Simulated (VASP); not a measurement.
ZnO (wurtzite): the mBJ gap over mesh and path against the volume, with shape and ions relaxed at each volume; PBEsol's own equilibrium is at 11.857 Å³/atom. VASP (PAW), 520 eV cut-off, 9×9×5 Γ-centred mesh, Gaussian smearing of 0.050 eV, potentials Zn O. mBJ is a potential without an energy functional, so only the levels count. Fit the value as a straight line in ln V.

| V (Å³/atom) | mBJ gap over mesh and path (eV) |
|---|---|
| 10.79 | 2.643 |
| 11.146 | 2.619 |
| 11.502 | 2.595 |
| 11.857 | 2.571 |
| 12.213 | 2.546 |
| 12.569 | 2.516 |

Q: Fit the rows as the text says and predict the value at 10.434.

A: The slope against ln V is -0.82 eV, the volume deformation potential of this gap. The line misses the rows by up to 0.004 and gives 2.673 at 10.434. The run gave 2.664, -0.009 from the line.

Left out are failed runs and those whose mesh is unfit for this quantity.

The compound is ZnO in the wurtzite structure.
